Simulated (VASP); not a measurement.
Method: optB86b-vdW, VASP's PBE PAW potentials (set 64) (plane waves; VASP 6.6.1).

VASP input:

INCAR:
```
! general
SYSTEM  =Tb
PREC    =Accurate
ENCUT   =520
LREAL   =.FALSE.
LASPH   =.TRUE.
ICHARG  =11

! electronic loop
EDIFF   =1E-7
NELM    =100
ALGO    =Normal
LMAXMIX =6

! smearing
ISMEAR  =0
SIGMA   =0.05

! functional
GGA     =MK
LUSE_VDW=.TRUE.
AGGAC   =0.0
PARAM1  =0.1234
PARAM2  =1.0

! output
LWAVE   =.FALSE.
LCHARG  =.FALSE.
LORBIT  =11
```

### KPOINTS
```
k-points along high-symmetry lines
10
Line-mode
Reciprocal
  0.000000   0.000000   0.000000 ! GAMMA
  0.000000   0.500000   0.000000 ! M

  0.000000   0.500000   0.000000 ! M
 -0.333333   0.666667   0.000000 ! K

 -0.333333   0.666667   0.000000 ! K
  0.000000   0.000000   0.000000 ! GAMMA

  0.000000   0.000000   0.000000 ! GAMMA
  0.000000   0.000000   0.500000 ! A

  0.000000   0.000000   0.500000 ! A
  0.000000   0.500000   0.500000 ! L

  0.000000   0.500000   0.500000 ! L
 -0.333333   0.666667   0.500000 ! H

 -0.333333   0.666667   0.500000 ! H
  0.000000   0.000000   0.500000 ! A

  0.000000   0.500000   0.500000 ! L
  0.000000   0.500000   0.000000 ! M

 -0.333333   0.666667   0.500000 ! H
 -0.333333   0.666667   0.000000 ! K
```

POSCAR:
```
Tb
1
    1.7893379681    -3.0992238271     0.0000000000
    1.7893379681     3.0992238271     0.0000000000
    0.0000000000     0.0000000000     5.5898756528
Tb
2
Direct
  0.3333330000   0.6666670000   0.2500000000
  0.6666670000   0.3333330000   0.7500000000
```

POTCAR, in this order: Tb_3 (PBE.64 set). Program: vasp_std. Read from the step before: CHGCAR.

The run wrote:

**OUTCAR**
```
 ion  position               nearest neighbor table
   1  0.333  0.667  0.250-   2 3.48   2 3.48   2 3.48   2 3.48   2 3.48   2 3.48
   2  0.667  0.333  0.750-   1 3.48   1 3.48   1 3.48   1 3.48   1 3.48   1 3.48
  LATTYP: Found a hexagonal cell.
 ALAT       =     3.5786755503
 C/A-ratio  =     1.5619956529
 Subroutine PRICEL returns:
 Original cell was already a primitive cell.
 Subroutine GETGRP returns: Found 24 space group operations
The static configuration has the point symmetry D_3d.
 The point group associated with its full space group is D_6h.
The dynamic configuration has the point symmetry D_3d.
 Subroutine INISYM returns: Found 24 space group operations
   k-points           NKPTS =     90   k-points in BZ     NKDIM =     90   number of bands    NBANDS=     13
   number of dos      NEDOS =    301   number of ions     NIONS =      2
   total plane-waves  NPLWV =  32928
   dimension x,y,z NGX =    28 NGY =   28 NGZ =   42
   dimension x,y,z NGXF=    56 NGYF=   56 NGZF=   84
   ions per type =               2
   PREC   = accura    normal or accurate (medium, high low for compatibility)
   ISTART =      0    job   : 0-new  1-cont  2-samecut
   ICHARG =     11    charge: 1-file 2-atom 10-const
   ISPIN  =      1    spin polarized calculation?
   LNONCOLLINEAR =      F non collinear calculations
   LSORBIT =      F    spin-orbit coupling
   INIWAV =      1    electr: 0-lowe 1-rand  2-diag
   ENCUT  =  520.0 eV  38.22 Ry    6.18 a.u.   6.65  6.65 10.39*2*pi/ulx,y,z
   NELM   =    100;   NELMIN=  2; NELMDL= -5     # of ELM steps
   EDIFF  = 0.1E-06   stopping-criterion for ELM
   LREAL  =      F    real-space projection
   NLSPLINE    = F    spline interpolate recip. space projectors
   LMAXMIX     =    6 max onsite mixed and CHGCAR
   VOSKOWN=      0    Vosko Wilk Nusair interpolation
   EDIFFG = 0.1E-05   stopping-criterion for IOM
   NSW    =      0    number of steps for IOM
   NBLOCK =      1;   KBLOCK =      1    inner block; outer block
   IBRION =     -1    ionic relax: 0-MD 1-quasi-New 2-CG
   NFREE  =      0    steps in history (QN), initial steepest desc. (CG)
   ISIF   =      2    stress and relaxation
   ISYM   =      2    0-nonsym 1-usesym 2-fastsym
   TEIN   =    0.0    initial temperature
   TEBEG  =    0.0;   TEEND  =   0.0 temperature during run
   SMASS  =  -3.00    Nose mass-parameter (am)
   PSTRESS=    0.0 pullay stress
   NELECT =      18.0000    total number of electrons
   EFERMI =   0.00;   METHOD = LEGACY
   ISMEAR =     0;   SIGMA  =   0.05  broadening in eV -4-tet -1-fermi 0-gaus
   IALGO  =     38    algorithm
   LDIAG  =      T    sub-space diagonalisation (order eigenvalues)
   IMIX   =      4    mixing-type and parameters
     AMIX     =   0.40;   BMIX     =  1.00
     AMIX_MAG =   1.60;   BMIX_MAG =  1.00
     AMIN     =   0.10
   GGA     = MK    functional components
   VOSKOWN =     0    Vosko Wilk Nusair interpolation
   LHFCALC =     F    Hartree Fock is set to
   LHFONE  =     F    Hartree Fock one center treatment
   AEXX    =    0.0000 exact exchange contribution
   LUSE_VDW   =     T    switch on vdW DFT
   IVDW    =     0    specifies the selected vdW correction
   LEPSILON=     F    determine dielectric tensor
   LRPA    =     F    only Hartree local field effects (RPA)
  energy-cutoff  :      520.00
  volume of cell :       62.00
      direct lattice vectors                 reciprocal lattice vectors
     1.789337968 -3.099223827  0.000000000     0.279432957 -0.161330716  0.000000000
     1.789337968  3.099223827  0.000000000     0.279432957  0.161330716  0.000000000
     0.000000000  0.000000000  5.589875653     0.000000000  0.000000000  0.178894856
 k-point     1 :   0.0000 0.0000 0.0000  plane waves:    1701
 k-point     2 :   0.0000 0.0556 0.0000  plane waves:    1695
 k-point     3 :   0.0000 0.1111 0.0000  plane waves:    1687
 k-point     4 :   0.0000 0.1667 0.0000  plane waves:    1681
 k-point     5 :   0.0000 0.2222 0.0000  plane waves:    1679
 k-point     6 :   0.0000 0.2778 0.0000  plane waves:    1668
 k-point     7 :   0.0000 0.3333 0.0000  plane waves:    1668
...
```

**OSZICAR**
```
       N       E                     dE             d eps       ncg     rms          rms(c)
DAV:   1     0.476936627361E+02    0.47694E+02   -0.89852E+03  2340   0.124E+03
DAV:   2    -0.222930578938E+01   -0.49923E+02   -0.48550E+02  2450   0.258E+02
DAV:   3    -0.447420129334E+01   -0.22449E+01   -0.21073E+01  3167   0.318E+01
DAV:   4    -0.452632173303E+01   -0.52120E-01   -0.50432E-01  2780   0.466E+00
DAV:   5    -0.452798337206E+01   -0.16616E-02   -0.16535E-02  3264   0.621E-01
DAV:   6    -0.452800839684E+01   -0.25025E-04   -0.25023E-04  2944   0.697E-02
DAV:   7    -0.452800931591E+01   -0.91907E-06   -0.91933E-06  3319   0.110E-02
DAV:   8    -0.452800934108E+01   -0.25163E-07   -0.25028E-07  2353   0.151E-03
   1 F= -.45280093E+01 E0= -.45259149E+01  d E =-.418882E-02
```

### OUTCAR
```
 val. band max:        3.3615470259   @ k =  -0.0741   0.5370   0.5000

 cond. band min:       3.3962133731   @ k =   0.0000   0.5000   0.4444



 k-point     1 :       0.0000    0.0000    0.0000
  band No.  band energies     occupation
      1     -19.6218      2.00000
      2     -18.9301      2.00000
      3     -18.9301      2.00000
      4     -18.7973      2.00000
      5     -18.7973      2.00000
      6     -18.7403      2.00000
      7      -1.6572      2.00000
      8       1.1322      2.00000
      9       4.9342      0.00000
     10       5.0711      0.00000
     11       5.0711      0.00000
     12       5.4812      0.00000
     13       5.8122      0.00000

 k-point     2 :       0.0000    0.0556    0.0000
  band No.  band energies     occupation
      1     -19.6138      2.00000
      2     -18.9467      2.00000
      3     -18.9358      2.00000
      4     -18.8151      2.00000
      5     -18.7993      2.00000
      6     -18.7441      2.00000
      7      -1.5792      2.00000
      8       1.2071      2.00000
      9       4.8144      0.00000
     10       4.8515      0.00000
     11       5.1445      0.00000
     12       5.6460      0.00000
     13       5.7275      0.00000

 k-point     3 :       0.0000    0.1111    0.0000
  band No.  band energies     occupation
      1     -19.5903      2.00000
      2     -18.9946      2.00000
      3     -18.9520      2.00000
      4     -18.8655      2.00000
      5     -18.8053      2.00000
      6     -18.7558      2.00000
      7      -1.3510      2.00000
      8       1.4208      2.00000
      9       4.4665      0.00000
     10       4.4886      0.00000
     11       5.3633      0.00000
     12       5.4825      0.00000
     13       5.9447      0.00000

 k-point     4 :       0.0000    0.1667    0.0000
  band No.  band energies     occupation
      1     -19.5526      2.00000
      2     -19.0679      2.00000
      3     -18.9761      2.00000
      4     -18.9407      2.00000
...
```

The 4f electrons are frozen in the core of the lanthanide potential, so 4f levels and their magnetism are missing, and the run is not spin-polarized. Tb is a metal: bands cross the Fermi level along the path. The "val. band max" and "cond. band min" lines only give the sampled levels next to the Fermi level, not the edges of a gap. The density is held fixed in this step, so its total energy and stress have no physical meaning.

The crystal is elemental Tb in the hcp structure. It was relaxed first.
